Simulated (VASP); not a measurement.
# ZrIr2 (P1) in VASP: further runs

Runs on ZrIr2. Level: PBE. Tasks: single point.

All numbers are computed with VASP 6.6.1; they aren't measurements. Logs are shortened: lines on timing, memory, paths and dates and some standing lists are left out, and cuts for length are marked.

### 1 The structure

The typed cell holds 6 atoms: a = 5.066 Å, b = 5.067 Å, c = 5.078 Å, α = 59.96°, β = 60.05°, γ = 59.95°.

The cell was built by a generator and needn't be a form met in nature.

### 2 Single point, PBE

Contents of INCAR:

```
PREC = Accurate ; ENCUT = 520
EDIFF = 1E-6 ; ISMEAR = -1
SIGMA = 0.1 ; LREAL = F
LASPH = T ; NELM = 80
ALGO = Fast ; ISIF = 2
LWAVE = F ; LCHARG = F
GGA = PE ; NBANDS = 39
```

Contents of KPOINTS:

```
regular mesh
0
Gamma
  4 4 4
```

Contents of POSCAR:

```
ZrIr2
1.0
    0.0025510000      3.5811160000      3.5828170000
    3.5848550000      0.0042190000      3.5811500000
    3.5934960000      3.5880890000     -0.0044220000
Zr Ir
2 4
Direct
    0.0258042532      0.9936493630      0.9991708036
    0.2397075678      0.2715346078      0.2416349731
    0.6190751499      0.6358093377      0.6358166132
    0.1190528051      0.6415808653      0.6141406373
    0.6221807045      0.6366235839      0.1072258267
    0.6411047713      0.1035521444      0.6596189669
```

Potentials or basis: VASP PAW PBE potentials, release 64 (Zr_sv, Ir).

Started as:

```sh
> cat potpaw_PBE.64/Zr_sv/POTCAR potpaw_PBE.64/Ir/POTCAR > POTCAR
> mpirun -np 1 vasp_std > vasp.out
```

OUTCAR:

```text
PREC = Accurate
   ENCUT = 520
   EDIFF = 1E-6
   ISMEAR = -1
   LREAL = F
   LASPH = T
   NELM = 80
   ISIF = 2
   GGA = PE

 ion  position               nearest neighbor table
   1  0.026  0.994  0.999-   5 2.81   3 2.84   4 2.87   6 2.90   6 2.90   2 2.99   4 2.99   4 3.00
                             5 3.02   3 3.03   2 3.04   3 3.05   5 3.06   6 3.10   2 3.15   2 3.25
   2  0.240  0.272  0.242-   6 2.89   3 2.92   5 2.94   4 2.95   5 2.96   6 2.96   4 2.98   4 2.98
                             3 2.98   1 2.99   5 3.03   3 3.04   1 3.04   1 3.15   6 3.18   1 3.25
   3  0.619  0.636  0.636-   5 2.40   6 2.49   4 2.49   4 2.57   6 2.59   5 2.67   1 2.84   2 2.92
                             2 2.98   1 3.03   2 3.04   1 3.05
   4  0.119  0.642  0.614-   6 2.39   3 2.49   5 2.51   5 2.56   3 2.57   6 2.69   1 2.87   2 2.95
                             2 2.98   2 2.98   1 2.99   1 3.00
   5  0.622  0.637  0.107-   6 2.32   3 2.40   4 2.51   4 2.56   3 2.67   6 2.76   1 2.81   2 2.94
                             2 2.96   1 3.02   2 3.03   1 3.06
   6  0.641  0.104  0.660-   5 2.32   4 2.39   3 2.49   3 2.59   4 2.69   5 2.76   2 2.89   1 2.90
                             1 2.90   2 2.96   1 3.10   2 3.18

  LATTYP: Found a triclinic cell.
 ALAT       =     8.7729762385
 B/A-ratio  =     0.5778618823
 C/A-ratio  =     0.5774170876
 COS(alpha) =     0.0004739767
 COS(beta)  =     0.2895308229
 COS(gamma) =     0.8655361993

  Lattice vectors:

 A1 = (  -3.5762140000,   3.5796510000,  -7.1667220000)
 A2 = (   0.0086410000,   3.5838700000,  -3.5855720000)
 A3 = (  -0.0025510000,  -3.5811160000,  -3.5828170000)

Analysis of symmetry for initial positions (statically):
=====================================================================
 Subroutine PRICEL returns:
 Original cell was already a primitive cell.

 Routine SETGRP: Setting up the symmetry group for a
 triclinic supercell.

 Subroutine GETGRP returns: Found  1 space group operations
 (whereof  1 operations were pure point group operations)
 out of a pool of  2 trial point group operations.

The static configuration has the point symmetry C_1 .

Analysis of symmetry for dynamics (positions and initial velocities):
=====================================================================
 Subroutine PRICEL returns:
 Original cell was already a primitive cell.

 Routine SETGRP: Setting up the symmetry group for a
 triclinic supercell.

 Subroutine GETGRP returns: Found  1 space group operations
 (whereof  1 operations were pure point group operations)
 out of a pool of  2 trial point group operations.

The dynamic configuration has the point symmetry C_1 .

 Subroutine INISYM returns: Found  1 space group operations
 (whereof  1 operations are pure point group operations),
 and found     1 'primitive' translations

----------------------------------------------------------------------------------------

                                     Primitive cell

  volume of cell :      92.1395

  direct lattice vectors                    reciprocal lattice vectors
     0.002551000  3.581116000  3.582817000    -0.139457071  0.139839066  0.139436605
     3.584855000  0.004219000  3.581150000     0.139693651 -0.139732157  0.139566353
     3.593496000  3.588089000 -0.004422000     0.139021797  0.139296883 -0.139329734

  length of vectors
     5.065666389  5.067133163  5.078150818     0.241755674  0.241905268  0.241129543

  position of ions in fractional coordinates (direct lattice)
     0.025804253  0.993649363  0.999170804
     0.239707568  0.271534608  0.241634973
     0.619075150  0.635809338  0.635816613
     0.119052805  0.641580865  0.614140637
     0.622180705  0.636623584  0.107225827
     0.641104771  0.103552144  0.659618967

  ion indices of the primitive-cell ions
   primitive index   ion index
                 1           1
                 2           2
                 3           3
                 4           4
                 5           5
                 6           6

----------------------------------------------------------------------------------------

 KPOINTS: regular mesh

Automatic generation of k-mesh.
 Grid dimensions read from file:
 generate k-points for:    4    4    4

 Generating k-lattice:

  Cartesian coordinates                     Fractional coordinates (reciprocal lattice)
    -0.034864268  0.034959767  0.034859151     0.250000000  0.000000000  0.000000000
     0.034923413 -0.034933039  0.034891588     0.000000000  0.250000000  0.000000000
     0.034755449  0.034824221 -0.034832434     0.000000000 -0.000000000  0.250000000

  Length of vectors
     0.060438918  0.060476317  0.060282386

  Shift w.r.t. Gamma in fractional coordinates (k-lattice)
     0.000000000  0.000000000  0.000000000

 Subroutine IBZKPT returns following result:
 ===========================================

 Found     36 irreducible k-points:

 Following reciprocal coordinates:
            Coordinates               Weight
  0.000000  0.000000  0.000000      1.000000
  0.250000  0.000000  0.000000      2.000000
  0.500000  0.000000  0.000000      1.000000
  0.000000  0.250000  0.000000      2.000000
  0.250000  0.250000  0.000000      2.000000
  0.500000  0.250000  0.000000      2.000000
[... 16 lines left out ...]
  0.000000 -0.250000  0.250000      2.000000
  0.250000 -0.250000  0.250000      2.000000
 [... further k-points ...]
   k-points           NKPTS =     36   k-points in BZ     NKDIM =     36   number of bands    NBANDS=     39
   number of dos      NEDOS =    301   number of ions     NIONS =      6
   total plane-waves  NPLWV =  64000
   dimension x,y,z NGX =    40 NGY =   40 NGZ =   40
   dimension x,y,z NGXF=    80 NGYF=   80 NGZF=   80
   ions per type =               2   4
   NGX,Y,Z   is equivalent  to a cutoff of  13.13, 13.12, 13.09 a.u.
   NGXF,Y,Z  is equivalent  to a cutoff of  26.25, 26.25, 26.19 a.u.
 SYSTEM =  unknown system
   PREC   = accura    normal or accurate (medium, high low for compatibility)
   ISTART =      0    job   : 0-new  1-cont  2-samecut
   ICHARG =      2    charge: 1-file 2-atom 10-const
   ISPIN  =      1    spin polarized calculation?
   LNONCOLLINEAR =      F non collinear calculations
   LSORBIT =      F    spin-orbit coupling
   LASPH  =      T    aspherical Exc in radial PAW
   ENCUT  =  520.0 eV  38.22 Ry    6.18 a.u.   9.42  9.42  9.44*2*pi/ulx,y,z
   NELM   =     80;   NELMIN=  2; NELMDL= -5     # of ELM steps
   EDIFF  = 0.1E-05   stopping-criterion for ELM
   LREAL  =      F    real-space projection
[... 7 lines left out ...]
   TEBEG  =    0.0;   TEEND  =   0.0 temperature during run
   PSTRESS=    0.0 pullay stress
   NELECT =      60.0000    total number of electrons
   NUPDOWN=      -1.0000    fix difference up-down
   EMIN   =  10.00;   EMAX   =-10.00  energy-range for DOS
   EFERMI =   0.00;   METHOD = LEGACY
   ISMEAR =    -1;   SIGMA  =   0.10  broadening in eV -4-tet -1-fermi 0-gaus
   EFERMI_NEDOS =   21; number of points for ismear=-14 and -15
   IALGO  =     68    algorithm
   IMIX   =      4    mixing-type and parameters
     AMIX     =   0.40;   BMIX     =  1.00
     AMIX_MAG =   1.60;   BMIX_MAG =  1.00
  volume/ion in A,a.u.               =      15.36       103.63
  Fermi-wavevector in a.u.,A,eV,Ry     =   1.418981  2.681486 27.395435  2.013508
  Thomas-Fermi vector in A             =   2.540050
   LORBIT       =      0    0 simple, 1 ext, 2 COOP (PROOUT), +10 PAW based schemes
   GGA     = PE    functional components
   LHFCALC =     F    Hartree Fock is set to
   AEXX    =    0.0000 exact exchange contribution
   IVDW    =     0    specifies the selected vdW correction
   LEPSILON=     F    determine dielectric tensor
   LRPA    =     F    only Hartree local field effects (RPA)
 non-spin polarized calculation
 RMM-DIIS sequential band-by-band and
  energy-cutoff  :      520.00
  volume of cell :       92.14
 maximum number of plane-waves:      2500
 NGX is ok and might be reduce to    40
   NGX = 19   NGY = 19   NGZ = 19

 number of electron      60.0000001 magnetization

 Free energy of the ion-electron system (eV)
  ---------------------------------------------------
  ext. energy  EPLUGINS =         0.00000000
  ---------------------------------------------------
  free energy    TOTEN  =       -54.80424682 eV

  energy without entropy =      -54.63406347  energy(sigma->0) =      -54.71915515

 E-fermi :  11.3339     XC(G=0): -13.3091

 val. band max:       11.3110162882   @ k =   0.5000   0.2500   0.5000
 cond. band min:      11.3446921613   @ k =   0.5000   0.5000   0.0000
 fundamental gap:      0.0336758731
 Fermi energy:        11.3339065603

 k-point     1 :       0.0000    0.0000    0.0000
  band No.  band energies     occupation
      1     -37.7056      2.00000
      2     -37.5508      2.00000
      3     -16.0391      2.00000
      4     -15.9406      2.00000
      5     -15.8350      2.00000
      6     -15.6177      2.00000
[... 31 lines left out ...]
     38      14.0050      0.00000
     39      15.6865      0.00000

 k-point     2 :       0.2500    0.0000    0.0000
  band No.  band energies     occupation
      1     -37.6958      2.00000
      2     -37.5598      2.00000
      3     -16.0436      2.00000
      4     -15.9426      2.00000
      5     -15.8481      2.00000
      6     -15.6187      2.00000
[... 31 lines left out ...]
     38      14.6513      0.00000
     39      15.2387      0.00000

 k-point     3 :       0.5000    0.0000    0.0000
  band No.  band energies     occupation
      1     -37.6848      2.00000
      2     -37.5701      2.00000
      3     -16.0478      2.00000
      4     -15.9449      2.00000
      5     -15.8907      2.00000
      6     -15.5875      2.00000
[... 832 lines left out ...]
 k-point    23 :       0.0000   -0.2500    0.2500
  band No.  band energies     occupation
      1     -37.6683      2.00000
      2     -37.5872      2.00000
      3     -16.0639      2.00000
      4     -15.9198      2.00000
      5     -15.8683      2.00000
      6     -15.6071      2.00000
[... 31 lines left out ...]
     38      14.5532      0.00000
     39      15.0604      0.00000

 k-point    24 :       0.2500   -0.2500    0.2500
  band No.  band energies     occupation
      1     -37.6588      2.00000
      2     -37.5965      2.00000
      3     -16.0793      2.00000
      4     -15.9146      2.00000
      5     -15.8540      2.00000
      6     -15.6453      2.00000
[... 31 lines left out ...]
     38      14.5968      0.00000
     39      14.9617      0.00000

 [... further k-points ...]

------------------------ aborting loop because EDIFF is reached ----------------------------------------

  FORCE on cell =-STRESS in cart. coord.  units (eV):
  Direction    XX          YY          ZZ          XY          YZ          ZX
  --------------------------------------------------------------------------------------
  -------------------------------------------------------------------------------------
  Total       21.5898706     23.1378043     22.2436451     -0.0315638     -1.2712340      0.1197989
  in kB      375.4177579    402.3341675    386.7859842     -0.5488509    -22.1049879      2.0831365
  external PRESSURE =     388.1793032 kB  Pullay stress =       0.0000000 kB

 VOLUME and BASIS-vectors are now :
 -----------------------------------------------------------------------------
  energy-cutoff  :      520.00
  volume of cell :       92.14
      direct lattice vectors                 reciprocal lattice vectors
     0.002551000  3.581116000  3.582817000    -0.139457071  0.139839066  0.139436605
     3.584855000  0.004219000  3.581150000     0.139693651 -0.139732157  0.139566353
     3.593496000  3.588089000 -0.004422000     0.139021797  0.139296883 -0.139329734

 POSITION                                       TOTAL-FORCE (eV/Angst)
 -----------------------------------------------------------------------------------
      7.15267      3.68171      3.64644         0.773638     -1.130282     -0.352836
      1.84234      1.72657      1.83017        -0.116191      0.894770     -0.177952
      4.56567      4.50103      4.49215        -2.684989     -2.253954     -0.996072
      4.50719      2.63264      2.72143        -2.650706      2.132407      0.940928
      2.66911      2.61552      4.50853         1.842770      5.064177     -3.615348
      2.74319      4.66308      2.66488         2.835477     -4.707117      4.201281
 -----------------------------------------------------------------------------------
    total drift:                               -0.002702      0.000575      0.002881

  FREE ENERGIE OF THE ION-ELECTRON SYSTEM (eV)
  ---------------------------------------------------
  free  energy   TOTEN  =       -54.8042468201 eV

  energy  without entropy=      -54.6340634726  energy(sigma->0) =      -54.71915515
```

Wall time 5.1 min (1 thread of Intel Xeon Platinum 8488C (Sapphire Rapids), shared host); peak memory 0.3 GiB.

What came out:

```yaml
Free_energy: -54.8042 eV
Pressure: 38.8 GPa
Largest_force: 6.917 eV/Å
Band_gap_on_the_k_mesh: none (metal or under the smearing width)
```

Forces on the atoms (eV/Å):
```
Zr   0.774 -1.130 -0.353
Zr  -0.116  0.895 -0.178
Ir  -2.685 -2.254 -0.996
Ir  -2.651  2.132  0.941
Ir   1.843  5.064 -3.615
Ir   2.835 -4.707  4.201
```

Stress tensor (GPa, compression positive):
```
37.54 -0.05  0.21
-0.05 40.23 -2.21
 0.21 -2.21 38.68
```

Levels at points of the mesh, in eV from the Fermi level:
```
           k point  band 27  band 28  band 29  band 30  band 31  band 32  band 33  band 34
(0.00, 0.00, 0.00)    -1.03    -0.99    -0.92    -0.78    -0.62     1.11     1.61     1.72
(0.50, 0.00, 0.00)    -1.08    -0.74    -0.67     0.21     0.23     0.38     0.71     0.79
(0.00, 0.50, 0.00)    -1.17    -0.72    -0.62    -0.24     0.05     0.43     0.71     1.00
(0.50, 0.50, 0.00)    -1.56    -1.08    -0.94    -0.68    -0.18     0.01     1.41     1.59
(0.00, 0.00, 0.50)    -1.20    -0.86    -0.70     0.09     0.13     0.31     0.80     0.87
(0.50, 0.00, 0.50)    -1.54    -1.32    -1.03    -0.44    -0.38     0.21     1.41     1.67
(0.00, 0.50, 0.50)    -1.46    -1.09    -0.92    -0.67    -0.19     0.02     1.36     1.57
(0.50, 0.50, 0.50)    -1.22    -0.77    -0.73    -0.22     0.12     0.35     0.68     1.13
```

Caveat: the k mesh is coarse (spacing up to 0.38 Å⁻¹), so the values aren't converged; the pressure on the cell as given is tens of GPa; forces of over 1 eV/Å show positions far from the minimum, so gaps and moduli don't describe the material at rest. Spin-orbit coupling is left out, which matters for the levels of Ir.

### 3 Single point, PBE

Contents of INCAR:

```
SYSTEM = ZrIr2
  ALGO = Fast
  EDIFF = 1E-7
  ENCUT = 520
  GGA = PE
  ISIF = 2
  ISMEAR = -1
  LASPH = .TRUE.
  LCHARG = .FALSE.
  LREAL = .FALSE.
  LWAVE = .FALSE.
  NBANDS = 39
  NELM = 60
  PREC = Accurate
  SIGMA = 0.1
```

Contents of KPOINTS:

```
k-points
0
G
  4 4 4
  0 0 0
```

Contents of POSCAR:

```
ZrIr2
1.0
    0.0025510000      3.5811160000      3.5828170000
    3.5848550000      0.0042190000      3.5811500000
    3.5934960000      3.5880890000     -0.0044220000
Zr Ir
2 4
Direct
    0.0252870167      0.9919246253      1.0005937227
    0.2404004201      0.2781530885      0.2384995693
    0.6167654055      0.6309572766      0.6309883979
    0.1352154259      0.6333363634      0.6086938838
    0.6149638641      0.6207196755      0.1296364863
    0.6343855369      0.1302300880      0.6482961719
```

Potentials or basis: VASP PAW PBE potentials, release 64 (Zr_sv, Ir).

Started as:

```sh
> cat potpaw_PBE.64/Zr_sv/POTCAR potpaw_PBE.64/Ir/POTCAR > POTCAR
> mpirun -np 1 vasp_std > vasp.out
```

Run time: 8.1 min. Hardware: 1 thread of Intel Xeon Platinum 8488C (Sapphire Rapids), shared host; peak memory 0.31 GiB.

The run converged. Its results:

```yaml
Free_energy: -55.4673 eV
Pressure: 35.0 GPa
Largest_force: 2.242 eV/Å
Band_gap_on_the_k_mesh: none (metal or under the smearing width)
```

Forces in eV/Å, atoms in the order of the input:
```
Zr   0.716 -1.201 -0.182
Zr  -0.404  0.965 -0.539
Ir   0.466  0.061  1.833
Ir   1.190 -0.895 -1.677
Ir  -1.069  0.915  0.990
Ir  -0.899  0.154 -0.426
```

Stress tensor (GPa, compression positive):
```
35.40  0.28  0.11
 0.28 34.37  1.12
 0.11  1.12 35.30
```

Levels at points of the mesh, in eV from the Fermi level:
```tsv
k point	band 26	band 27	band 28	band 29	band 30	band 31	band 32	band 33	band 34	band 35
(0.00, 0.00, 0.00)	-1.09	-1.06	-1.01	-1.01	-0.85	-0.66	1.07	1.59	1.78	2.04
(0.50, 0.00, 0.00)	-1.16	-1.15	-0.67	-0.64	0.14	0.25	0.37	0.65	0.87	2.29
(0.00, 0.50, 0.00)	-1.36	-1.16	-0.54	-0.52	-0.30	-0.19	0.48	0.71	1.00	1.72
(0.50, 0.50, 0.00)	-2.94	-1.42	-1.23	-0.77	-0.73	-0.22	0.08	1.42	1.60	2.53
(0.00, 0.00, 0.50)	-1.26	-1.14	-0.74	-0.65	0.02	0.16	0.25	0.72	1.00	2.10
(0.50, 0.00, 0.50)	-3.03	-1.24	-1.11	-0.95	-0.65	-0.33	0.08	1.45	1.73	2.43
(0.00, 0.50, 0.50)	-2.97	-1.52	-1.17	-0.87	-0.64	-0.18	0.04	1.35	1.58	2.57
(0.50, 0.50, 0.50)	-1.38	-1.24	-0.88	-0.67	-0.08	0.13	0.32	0.58	1.11	1.93
```

Caveat: the k mesh is coarse (spacing up to 0.38 Å⁻¹), so the values aren't converged; the pressure on the cell as given is tens of GPa; forces of over 1 eV/Å show positions far from the minimum, so gaps and moduli don't describe the material at rest. The run has no spin-orbit coupling, so splittings on Ir are missing.

(Continued in part 2 of 2.)
